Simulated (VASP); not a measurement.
# AgBi2 (Fm-3m) in VASP: single point with PBEsol

Aim: the single point of AgBi2 with PBEsol.

Program: VASP 6.6.1. These are calculated values, not measurements. Logs are shortened: lines on timing, memory, paths and dates and some standing lists are left out, and cuts for length are marked.

## (1) The cell of the first run

Symmetry: Fm-3m, No. 225, cubic system. Conventional cell: a = 7.000 Å, b = 7.000 Å, c = 7.000 Å, α = 90.00°, β = 90.00°, γ = 90.00°. Within 4.0 Å of Bi (site symmetry -43m) lie 4 Ag at 3.03 Å and 6 Bi at 3.50 Å. Ag (site symmetry m-3m) has 8 Bi at 3.03 Å within 4.0 Å.

## (2) Single point, PBEsol (volume scaled by 1.015)

File INCAR:

```
ALGO     = Normal         # electronic algorithm
EDIFF    = 1E-7           # SCF threshold, eV
ENCUT    = 520            # plane-wave cutoff, eV
GGA      = PS             # functional
ISIF     = 2              # what is computed and relaxed
ISMEAR   = 1              # smearing method
LASPH    = T              # aspherical terms in the spheres
LCHARG   = T              # write CHGCAR
LELF     = T              # ELF
LREAL    = F              # projectors in reciprocal space
LVHAR    = T            
LWAVE    = F              # write WAVECAR
NBANDS   = 28             # bands
NELM     = 60             # most SCF steps
PREC     = Accurate       # precision mode
SIGMA    = 0.15           # smearing width, eV
```

File KPOINTS:

```
k-points
0
Gamma
  10 10 10
```

File POSCAR:

```
AgBi2
1.0
    0.0000000000      3.5000303046      3.5000303046
    3.5000303046      0.0000000000      3.5000303046
    3.5000303046      3.5000303046      0.0000000000
Bi Ag
2 1
Direct
    0.2500000000      0.2500000000      0.2500000000
    0.7500000000      0.7500000000      0.7500000000
    0.0000000000      0.0000000000      0.0000000000
```

Potentials or basis: VASP PAW PBE potentials, release 64 (Bi_d, Ag).

The run is started by

```sh
cat potpaw_PBE.64/Bi_d/POTCAR potpaw_PBE.64/Ag/POTCAR > POTCAR
mpirun -np 1 vasp_std > vasp.out
```

OUTCAR:

```text
EDIFF = 1E-7
   ENCUT = 520
   GGA = PS
   ISIF = 2
   ISMEAR = 1
   LASPH = T
   LREAL = F
   NELM = 60
   PREC = Accurate

 ion  position               nearest neighbor table
   1  0.250  0.250  0.250-   3 3.03   3 3.03   3 3.03   3 3.03   2 3.50   2 3.50   2 3.50   2 3.50
                             2 3.50   2 3.50
   2  0.750  0.750  0.750-   3 3.03   3 3.03   3 3.03   3 3.03   1 3.50   1 3.50   1 3.50   1 3.50
                             1 3.50   1 3.50
   3  0.000  0.000  0.000-   2 3.03   2 3.03   2 3.03   1 3.03   2 3.03   1 3.03   1 3.03   1 3.03

  LATTYP: Found a face centered cubic cell.
 ALAT       =     7.0000606092

  Lattice vectors:

 A1 = (   0.0000000000,   3.5000303046,   3.5000303046)
 A2 = (   3.5000303046,   0.0000000000,   3.5000303046)
 A3 = (   3.5000303046,   3.5000303046,   0.0000000000)

Analysis of symmetry for initial positions (statically):
=====================================================================
 Subroutine PRICEL returns:
 Original cell was already a primitive cell.

 Routine SETGRP: Setting up the symmetry group for a
 face centered cubic supercell.

 Subroutine GETGRP returns: Found 48 space group operations
 (whereof 48 operations were pure point group operations)
 out of a pool of 48 trial point group operations.

The static configuration has the point symmetry O_h .

Analysis of symmetry for dynamics (positions and initial velocities):
=====================================================================
 Subroutine PRICEL returns:
 Original cell was already a primitive cell.

 Routine SETGRP: Setting up the symmetry group for a
 face centered cubic supercell.

 Subroutine GETGRP returns: Found 48 space group operations
 (whereof 48 operations were pure point group operations)
 out of a pool of 48 trial point group operations.

The dynamic configuration has the point symmetry O_h .

 Subroutine INISYM returns: Found 48 space group operations
 (whereof 48 operations are pure point group operations),
 and found     1 'primitive' translations

----------------------------------------------------------------------------------------

                                     Primitive cell

  volume of cell :      85.7522

  direct lattice vectors                    reciprocal lattice vectors
     0.000000000  3.500030305  3.500030305    -0.142855906  0.142855906  0.142855906
     3.500030305  0.000000000  3.500030305     0.142855906 -0.142855906  0.142855906
[... 87 lines left out ...]
   EDIFF  = 0.1E-06   stopping-criterion for ELM
   LREAL  =      F    real-space projection
   EDIFFG = 0.1E-05   stopping-criterion for IOM
   NSW    =      0    number of steps for IOM
   IBRION =     -1    ionic relax: 0-MD 1-quasi-New 2-CG
   NFREE  =      0    steps in history (QN), initial steepest desc. (CG)
   ISIF   =      2    stress and relaxation
   ISYM   =      2    0-nonsym 1-usesym 2-fastsym
   POTIM  = 0.5000    time-step for ionic-motion
   TEBEG  =    0.0;   TEEND  =   0.0 temperature during run
   PSTRESS=    0.0 pullay stress
   NELECT =      41.0000    total number of electrons
   NUPDOWN=      -1.0000    fix difference up-down
   EMIN   =  10.00;   EMAX   =-10.00  energy-range for DOS
   EFERMI =   0.00;   METHOD = LEGACY
   ISMEAR =     1;   SIGMA  =   0.15  broadening in eV -4-tet -1-fermi 0-gaus
   EFERMI_NEDOS =   21; number of points for ismear=-14 and -15
   IALGO  =     38    algorithm
   IMIX   =      4    mixing-type and parameters
     AMIX     =   0.40;   BMIX     =  1.00
     AMIX_MAG =   1.60;   BMIX_MAG =  1.00
  volume/ion in A,a.u.               =      28.58       192.89
  Fermi-wavevector in a.u.,A,eV,Ry     =   1.280131  2.419096 22.296338  1.638735
  Thomas-Fermi vector in A             =   2.412576
   LORBIT       =      0    0 simple, 1 ext, 2 COOP (PROOUT), +10 PAW based schemes
   GGA     = PS    functional components
   LHFCALC =     F    Hartree Fock is set to
   AEXX    =    0.0000 exact exchange contribution
   IVDW    =     0    specifies the selected vdW correction
   LEPSILON=     F    determine dielectric tensor
   LRPA    =     F    only Hartree local field effects (RPA)
 non-spin polarized calculation
 Methfessel and Paxton  Order N= 1 SIGMA  =   0.15
  energy-cutoff  :      520.00
  volume of cell :       85.75
 maximum number of plane-waves:      2334
 NGX is ok and might be reduce to    40
   NGX = 19   NGY = 19   NGZ = 19

 number of electron      41.0000002 magnetization

 Free energy of the ion-electron system (eV)
  ---------------------------------------------------
  ext. energy  EPLUGINS =         0.00000000
  ---------------------------------------------------
  free energy    TOTEN  =       -11.78124088 eV

  energy without entropy =      -11.77716519  energy(sigma->0) =      -11.77988231

 E-fermi :   7.0768     XC(G=0): -10.3330

 val. band max:        7.0296019712   @ k =   0.3000   0.1000   0.0000
 cond. band min:       7.0789659692   @ k =  -0.4000   0.3000   0.1000
 fundamental gap:      0.0493639980
 Fermi energy:         7.0768240095

 k-point     1 :       0.0000    0.0000    0.0000
  band No.  band energies     occupation
      1     -15.9029      2.00000
      2     -15.9029      2.00000
      3     -15.8357      2.00000
      4     -15.8357      2.00000
      5     -15.8357      2.00000
      6     -15.7486      2.00000
[... 733 lines left out ...]
     27      14.4488      0.00000
     28      15.0576      0.00000

 [... further k-points ...]

------------------------ aborting loop because EDIFF is reached ----------------------------------------

  FORCE on cell =-STRESS in cart. coord.  units (eV):
  Direction    XX          YY          ZZ          XY          YZ          ZX
  --------------------------------------------------------------------------------------
  -------------------------------------------------------------------------------------
  Total       -0.5528530     -0.5528530     -0.5528530     -0.0000000      0.0000000     -0.0000000
  in kB      -10.3293938    -10.3293938    -10.3293938     -0.0000000      0.0000000     -0.0000000
  external PRESSURE =     -10.3293938 kB  Pullay stress =       0.0000000 kB

 VOLUME and BASIS-vectors are now :
 -----------------------------------------------------------------------------
  energy-cutoff  :      520.00
  volume of cell :       85.75
      direct lattice vectors                 reciprocal lattice vectors
     0.000000000  3.500030305  3.500030305    -0.142855906  0.142855906  0.142855906
     3.500030305  0.000000000  3.500030305     0.142855906 -0.142855906  0.142855906
     3.500030305  3.500030305  0.000000000     0.142855906  0.142855906 -0.142855906

 POSITION                                       TOTAL-FORCE (eV/Angst)
 -----------------------------------------------------------------------------------
      1.75002      1.75002      1.75002        -0.000000     -0.000000     -0.000000
      5.25005      5.25005      5.25005         0.000000      0.000000      0.000000
      0.00000      0.00000      0.00000        -0.000000      0.000000     -0.000000
 -----------------------------------------------------------------------------------
    total drift:                               -0.000000     -0.000000      0.000000

  FREE ENERGIE OF THE ION-ELECTRON SYSTEM (eV)
  ---------------------------------------------------
  free  energy   TOTEN  =       -11.7812408751 eV

  energy  without entropy=      -11.7771651933  energy(sigma->0) =      -11.77988231
```

OSZICAR:

```text
N       E                     dE             d eps       ncg     rms          rms(c)
DAV:   1     0.421324516123E+03    0.42132E+03   -0.20941E+04  2632   0.170E+03
DAV:   2     0.257351005564E+02   -0.39559E+03   -0.38631E+03  2636   0.465E+02
DAV:   3    -0.108935101496E+02   -0.36629E+02   -0.36239E+02  3004   0.152E+02
DAV:   4    -0.121771099752E+02   -0.12836E+01   -0.12813E+01  3064   0.297E+01
DAV:   5    -0.122398365108E+02   -0.62727E-01   -0.62722E-01  3464   0.615E+00    0.494E+00
DAV:   6    -0.118242740050E+02    0.41556E+00   -0.29564E+00  2944   0.121E+01    0.412E+00
DAV:   7    -0.117913042957E+02    0.32970E-01   -0.19749E-01  2856   0.358E+00    0.200E+00
DAV:   8    -0.117828502378E+02    0.84541E-02   -0.39136E-02  3076   0.170E+00    0.249E-01
DAV:   9    -0.117813010643E+02    0.15492E-02   -0.80338E-03  2876   0.769E-01    0.104E-01
DAV:  10    -0.117812440360E+02    0.57028E-04   -0.10868E-03  2968   0.317E-01    0.392E-02
DAV:  11    -0.117812396804E+02    0.43556E-05   -0.40803E-05  2876   0.576E-02    0.102E-02
DAV:  12    -0.117812408244E+02   -0.11440E-05   -0.70210E-06  3120   0.205E-02    0.345E-03
DAV:  13    -0.117812408751E+02   -0.50753E-07   -0.63954E-07  2808   0.472E-03
   1 F= -.11781241E+02 E0= -.11779882E+02  d E =-.407568E-02
```

Run time: 78 s. Hardware: 1 thread of Intel Xeon Platinum 8488C (Sapphire Rapids), shared host; peak memory 0.29 GiB.

What came out:

```
Free energy : -11.7812 eV
Pressure    : -1.0 GPa
```

Caveat: the PAW data sets were made with another functional, which shifts forces and pressure a little; spin-orbit coupling is left out, which moves the levels of the heavy elements.
